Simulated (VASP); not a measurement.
# Li3SeF (Pm-3m) in VASP: further runs

The runs below take Li3SeF through single point, relaxation of cell and atoms, with PBEsol.

Everything below comes from runs of VASP 6.6.1. Logs are shortened: lines on timing, memory, paths and dates and some standing lists are left out, and cuts for length are marked.

**1. The crystal as given**

Symmetry: Pm-3m, No. 221, cubic system. Conventional cell: a = 5.480 Å, b = 5.480 Å, c = 5.480 Å, α = 90.00°, β = 90.00°, γ = 90.00°. F (site symmetry m-3m) has 12 Li at 3.87 Å as nearest neighbours. Se (site symmetry m-3m) is surrounded by 6 Li at 2.74 Å. Li (site symmetry 4/mmm) is surrounded by 2 Se at 2.74 Å.

The cell was built by a generator and needn't be a form met in nature.

**2. Single point, PBEsol**

Input file INCAR:

```
PREC = Accurate
ENCUT = 520
EDIFF = 1E-6
ISMEAR = 0
SIGMA = 0.1
LREAL = F
LASPH = T
NELM = 80
ALGO = Normal
ISIF = 2
LWAVE = F
LCHARG = T
GGA = PS
LELF = T
LVHAR = T
NBANDS = 19
```

Input file KPOINTS:

```
Automatic mesh
0
Gamma
  4 4 4
```

Input file POSCAR:

```
Li3SeF
1.0
    5.4800000000      0.0000000000      0.0000000000
    0.0000000000      5.4800000000      0.0000000000
    0.0000000000      0.0000000000      5.4800000000
F Se Li
1 1 3
Direct
    0.0000000000      0.0000000000      0.0000000000
    0.5000000000      0.5000000000      0.5000000000
    0.5000000000      0.5000000000      0.0000000000
    0.5000000000      0.0000000000      0.5000000000
    0.0000000000      0.5000000000      0.5000000000
```

Potentials or basis: VASP PAW PBE potentials, release 64 (F, Se, Li_sv).

Command:

```console
$ cat potpaw_PBE.64/F/POTCAR potpaw_PBE.64/Se/POTCAR potpaw_PBE.64/Li_sv/POTCAR > POTCAR
$ mpirun -np 1 vasp_std > vasp.out
```

OUTCAR:

```text
PREC = Accurate
   ENCUT = 520
   EDIFF = 1E-6
   ISMEAR = 0
   LREAL = F
   LASPH = T
   NELM = 80
   ISIF = 2
   GGA = PS

 ion  position               nearest neighbor table
   1  0.000  0.000  0.000-
   2  0.500  0.500  0.500-
   3  0.500  0.500  0.000-
   4  0.500  0.000  0.500-
   5  0.000  0.500  0.500-

  LATTYP: Found a simple cubic cell.
 ALAT       =     5.4800000000

  Lattice vectors:

 A1 = (   5.4800000000,   0.0000000000,   0.0000000000)
 A2 = (   0.0000000000,   5.4800000000,   0.0000000000)
 A3 = (   0.0000000000,   0.0000000000,   5.4800000000)

Analysis of symmetry for initial positions (statically):
=====================================================================
 Subroutine PRICEL returns:
 Original cell was already a primitive cell.

 Routine SETGRP: Setting up the symmetry group for a
 simple cubic supercell.

 Subroutine GETGRP returns: Found 48 space group operations
 (whereof 48 operations were pure point group operations)
 out of a pool of 48 trial point group operations.

The static configuration has the point symmetry O_h .

Analysis of symmetry for dynamics (positions and initial velocities):
=====================================================================
 Subroutine PRICEL returns:
 Original cell was already a primitive cell.

 Routine SETGRP: Setting up the symmetry group for a
 simple cubic supercell.

 Subroutine GETGRP returns: Found 48 space group operations
 (whereof 48 operations were pure point group operations)
 out of a pool of 48 trial point group operations.

The dynamic configuration has the point symmetry O_h .

 Subroutine INISYM returns: Found 48 space group operations
 (whereof 48 operations are pure point group operations),
 and found     1 'primitive' translations

----------------------------------------------------------------------------------------

                                     Primitive cell

  volume of cell :     164.5666

  direct lattice vectors                    reciprocal lattice vectors
     5.480000000  0.000000000  0.000000000     0.182481752  0.000000000  0.000000000
     0.000000000  5.480000000  0.000000000     0.000000000  0.182481752  0.000000000
     0.000000000  0.000000000  5.480000000     0.000000000  0.000000000  0.182481752

  length of vectors
     5.480000000  5.480000000  5.480000000     0.182481752  0.182481752  0.182481752

  position of ions in fractional coordinates (direct lattice)
     0.000000000  0.000000000  0.000000000
     0.500000000  0.500000000  0.500000000
     0.500000000  0.500000000  0.000000000
     0.500000000  0.000000000  0.500000000
     0.000000000  0.500000000  0.500000000

  ion indices of the primitive-cell ions
   primitive index   ion index
                 1           1
                 2           2
                 3           3
                 4           4
                 5           5

----------------------------------------------------------------------------------------

 KPOINTS: Automatic mesh

Automatic generation of k-mesh.
 Grid dimensions read from file:
 generate k-points for:    4    4    4

 Generating k-lattice:

  Cartesian coordinates                     Fractional coordinates (reciprocal lattice)
     0.045620438  0.000000000  0.000000000     0.250000000  0.000000000  0.000000000
     0.000000000  0.045620438  0.000000000     0.000000000  0.250000000  0.000000000
     0.000000000  0.000000000  0.045620438     0.000000000  0.000000000  0.250000000

  Length of vectors
     0.045620438  0.045620438  0.045620438

  Shift w.r.t. Gamma in fractional coordinates (k-lattice)
     0.000000000  0.000000000  0.000000000

 Subroutine IBZKPT returns following result:
 ===========================================

 Found     10 irreducible k-points:

 Following reciprocal coordinates:
            Coordinates               Weight
  0.000000  0.000000  0.000000      1.000000
  0.250000  0.000000  0.000000      6.000000
  0.500000  0.000000  0.000000      3.000000
  0.250000  0.250000  0.000000     12.000000
  0.500000  0.250000  0.000000     12.000000
  0.500000  0.500000  0.000000      3.000000
  0.250000  0.250000  0.250000      8.000000
  0.500000  0.250000  0.250000     12.000000
  0.500000  0.500000  0.250000      6.000000
  0.500000  0.500000  0.500000      1.000000
   k-points           NKPTS =     10   k-points in BZ     NKDIM =     10   number of bands    NBANDS=     19
   number of dos      NEDOS =    301   number of ions     NIONS =      5
   total plane-waves  NPLWV =  74088
   dimension x,y,z NGX =    42 NGY =   42 NGZ =   42
   dimension x,y,z NGXF=    84 NGYF=   84 NGZF=   84
   ions per type =               1   1   3
   NGX,Y,Z   is equivalent  to a cutoff of  12.74, 12.74, 12.74 a.u.
   NGXF,Y,Z  is equivalent  to a cutoff of  25.48, 25.48, 25.48 a.u.
 SYSTEM =  unknown system
   PREC   = accura    normal or accurate (medium, high low for compatibility)
   ISTART =      0    job   : 0-new  1-cont  2-samecut
   ICHARG =      2    charge: 1-file 2-atom 10-const
   ISPIN  =      1    spin polarized calculation?
   LNONCOLLINEAR =      F non collinear calculations
   LSORBIT =      F    spin-orbit coupling
   LASPH  =      T    aspherical Exc in radial PAW
   ENCUT  =  520.0 eV  38.22 Ry    6.18 a.u.  10.19 10.19 10.19*2*pi/ulx,y,z
   NELM   =     80;   NELMIN=  2; NELMDL= -5     # of ELM steps
   EDIFF  = 0.1E-05   stopping-criterion for ELM
   LREAL  =      F    real-space projection
   EDIFFG = 0.1E-04   stopping-criterion for IOM
   NSW    =      0    number of steps for IOM
   IBRION =     -1    ionic relax: 0-MD 1-quasi-New 2-CG
   NFREE  =      0    steps in history (QN), initial steepest desc. (CG)
   ISIF   =      2    stress and relaxation
   ISYM   =      2    0-nonsym 1-usesym 2-fastsym
   POTIM  = 0.5000    time-step for ionic-motion
   TEBEG  =    0.0;   TEEND  =   0.0 temperature during run
   PSTRESS=    0.0 pullay stress
   NELECT =      22.0000    total number of electrons
   NUPDOWN=      -1.0000    fix difference up-down
   EMIN   =  10.00;   EMAX   =-10.00  energy-range for DOS
   EFERMI =   0.00;   METHOD = LEGACY
   ISMEAR =     0;   SIGMA  =   0.10  broadening in eV -4-tet -1-fermi 0-gaus
   EFERMI_NEDOS =   21; number of points for ismear=-14 and -15
   IALGO  =     38    algorithm
   IMIX   =      4    mixing-type and parameters
     AMIX     =   0.40;   BMIX     =  1.00
     AMIX_MAG =   1.60;   BMIX_MAG =  1.00
  volume/ion in A,a.u.               =      32.91       222.11
  Fermi-wavevector in a.u.,A,eV,Ry     =   0.837083  1.581857  9.533709  0.700708
  Thomas-Fermi vector in A             =   1.950914
   LORBIT       =      0    0 simple, 1 ext, 2 COOP (PROOUT), +10 PAW based schemes
   GGA     = PS    functional components
   LHFCALC =     F    Hartree Fock is set to
   AEXX    =    0.0000 exact exchange contribution
   IVDW    =     0    specifies the selected vdW correction
   LEPSILON=     F    determine dielectric tensor
   LRPA    =     F    only Hartree local field effects (RPA)
 non-spin polarized calculation
 Gauss-broadening in eV      SIGMA  =   0.10
  energy-cutoff  :      520.00
  volume of cell :      164.57
 maximum number of plane-waves:      4468
 NGX is ok and might be reduce to    42
   NGX = 21   NGY = 21   NGZ = 21

 number of electron      21.9999968 magnetization

 Free energy of the ion-electron system (eV)
  ---------------------------------------------------
  ext. energy  EPLUGINS =         0.00000000
  ---------------------------------------------------
  free energy    TOTEN  =       -17.06486761 eV

  energy without entropy =      -17.06486761  energy(sigma->0) =      -17.06486761

 E-fermi :  -1.7547     XC(G=0):  -5.6491

 val. band max:       -2.3066144285   @ k =   0.0000   0.0000   0.0000
 cond. band min:      -0.1584716955   @ k =   0.0000   0.0000   0.0000
 fundamental gap:      2.1481427330
 Fermi energy:        -1.7546958308

 k-point     1 :       0.0000    0.0000    0.0000
  band No.  band energies     occupation
      1     -47.9838      2.00000
      2     -47.9830      2.00000
      3     -47.9830      2.00000
      4     -20.5507      2.00000
      5     -13.1471      2.00000
      6      -3.5349      2.00000
[... 11 lines left out ...]
     18       5.5241      0.00000
     19       5.5241      0.00000

 k-point     2 :       0.2500    0.0000    0.0000
  band No.  band energies     occupation
      1     -47.9838      2.00000
      2     -47.9831      2.00000
      3     -47.9830      2.00000
      4     -20.5507      2.00000
      5     -13.1501      2.00000
      6      -3.6096      2.00000
[... 11 lines left out ...]
     18       4.7632      0.00000
     19       4.9813      0.00000

 k-point     3 :       0.5000    0.0000    0.0000
  band No.  band energies     occupation
      1     -47.9836      2.00000
      2     -47.9833      2.00000
      3     -47.9831      2.00000
      4     -20.5506      2.00000
      5     -13.1532      2.00000
      6      -3.6785      2.00000
[... 11 lines left out ...]
     18       4.7401      0.00000
     19       4.9343      0.00000

 k-point     4 :       0.2500    0.2500    0.0000
  band No.  band energies     occupation
      1     -47.9837      2.00000
      2     -47.9831      2.00000
      3     -47.9831      2.00000
      4     -20.5506      2.00000
      5     -13.1532      2.00000
      6      -3.5768      2.00000
[... 99 lines left out ...]
     18       4.8680      0.00000
     19       5.7840      0.00000

 k-point     9 :       0.5000    0.5000    0.2500
  band No.  band energies     occupation
      1     -47.9833      2.00000
      2     -47.9833      2.00000
      3     -47.9833      2.00000
      4     -20.5503      2.00000
      5     -13.1628      2.00000
      6      -3.5440      2.00000
[... 11 lines left out ...]
     18       4.7846      0.00000
     19       4.9966      0.00000

 k-point    10 :       0.5000    0.5000    0.5000
  band No.  band energies     occupation
      1     -47.9833      2.00000
      2     -47.9833      2.00000
      3     -47.9833      2.00000
      4     -20.5500      2.00000
      5     -13.1661      2.00000
      6      -3.4524      2.00000
[... 11 lines left out ...]
     18       4.6910      0.00000
     19       5.0487      0.00000

------------------------ aborting loop because EDIFF is reached ----------------------------------------

  FORCE on cell =-STRESS in cart. coord.  units (eV):
  Direction    XX          YY          ZZ          XY          YZ          ZX
  --------------------------------------------------------------------------------------
  -------------------------------------------------------------------------------------
  Total       -4.7711414     -4.7711414     -4.7711414     -0.0000000     -0.0000000      0.0000000
  in kB      -46.4505852    -46.4505852    -46.4505852     -0.0000000     -0.0000000      0.0000000
  external PRESSURE =     -46.4505852 kB  Pullay stress =       0.0000000 kB

 VOLUME and BASIS-vectors are now :
 -----------------------------------------------------------------------------
  energy-cutoff  :      520.00
  volume of cell :      164.57
      direct lattice vectors                 reciprocal lattice vectors
     5.480000000  0.000000000  0.000000000     0.182481752  0.000000000  0.000000000
     0.000000000  5.480000000  0.000000000     0.000000000  0.182481752  0.000000000
     0.000000000  0.000000000  5.480000000     0.000000000  0.000000000  0.182481752

 POSITION                                       TOTAL-FORCE (eV/Angst)
 -----------------------------------------------------------------------------------
      0.00000      0.00000      0.00000         0.000000      0.000000      0.000000
      2.74000      2.74000      2.74000         0.000000      0.000000      0.000000
      2.74000      2.74000      0.00000         0.000000      0.000000      0.000000
      2.74000      0.00000      2.74000         0.000000      0.000000      0.000000
      0.00000      2.74000      2.74000         0.000000      0.000000      0.000000
 -----------------------------------------------------------------------------------
    total drift:                                0.000000     -0.000000     -0.000000

  FREE ENERGIE OF THE ION-ELECTRON SYSTEM (eV)
  ---------------------------------------------------
  free  energy   TOTEN  =       -17.0648676073 eV

  energy  without entropy=      -17.0648676073  energy(sigma->0) =      -17.06486761
```

It took 23 s on 1 thread of Intel Xeon Platinum 8488C (Sapphire Rapids), shared host; peak memory 0.26 GiB.

What came out:

| Property | Result |
| --- | --- |
| Free energy | -17.0649 eV |
| Band gap on the k mesh | 2.15 eV, direct |

Caveat: the cutoff is under 1.25 times the usual one of these potentials, so pressure, stress and relaxed cells hold a basis-set (Pulay) error; the PAW data sets were made with another functional, which shifts forces and pressure a little.

**3. Single point, PBEsol**

This run uses another cell than the first one, of 20.55 Å³/atom, 0.624 times its volume.

Input file INCAR:

```
PREC = Accurate
ENCUT = 520
EDIFF = 1E-6
ISMEAR = 0
SIGMA = 0.02
LREAL = F
LASPH = T
NELM = 60
ALGO = Normal
ISIF = 2
LWAVE = F
LCHARG = F
GGA = PS
NBANDS = 19
```

Input file KPOINTS:

```
regular mesh
0
Gamma
  6 6 6
```

POSCAR: that of step 2 with these lines changed.

```diff
@@ -2,5 +2,5 @@
 1.0
-    5.4800000000      0.0000000000      0.0000000000
-    0.0000000000      5.4800000000      0.0000000000
-    0.0000000000      0.0000000000      5.4800000000
+    4.6837001709      0.0000000000      0.0000000000
+    0.0000000000      4.6837001709      0.0000000000
+    0.0000000000      0.0000000000      4.6837001709
 F Se Li
```

Potentials or basis: VASP PAW PBE potentials, release 64 (F, Se, Li_sv).

Command:

```console
$ cat potpaw_PBE.64/F/POTCAR potpaw_PBE.64/Se/POTCAR potpaw_PBE.64/Li_sv/POTCAR > POTCAR
$ mpirun -np 1 vasp_std > vasp.out
```

Run time: 18 s. Hardware: 1 thread of Intel Xeon Platinum 8488C (Sapphire Rapids), shared host; peak memory 0.21 GiB.

Results (log left out):

```
Free energy            : -18.3286 eV
Band gap on the k mesh : 3.40 eV, indirect (least direct gap 3.53 eV)
```

Levels at points of the mesh, in eV from the valence-band top:
| k point | band 8 | band 9 | band 10 | band 11 | band 12 | band 13 | band 14 | band 15 |
| --- | --- | --- | --- | --- | --- | --- | --- | --- |
| (0.00, 0.00, 0.00) | -1.38 | -0.13 | -0.13 | -0.13 | 3.40 | 7.01 | 7.01 | 9.28 |
| (0.50, 0.00, 0.00) | -1.11 | -0.49 | -0.30 | -0.30 | 5.55 | 6.12 | 7.06 | 7.06 |
| (0.50, 0.50, 0.00) | -0.97 | -0.26 | 0.00 | 0.00 | 3.82 | 7.02 | 7.02 | 7.11 |
| (0.50, 0.50, 0.50) | -0.91 | -0.52 | -0.52 | -0.52 | 4.75 | 4.75 | 4.75 | 9.45 |

Caveat: the cutoff is under 1.25 times the usual one of these potentials, so pressure, stress and relaxed cells hold a basis-set (Pulay) error; the PAW data sets were made with another functional, which shifts forces and pressure a little. As with any semilocal functional, this PBEsol gap is likely too small.

(Part 1 of 2 ends here.)
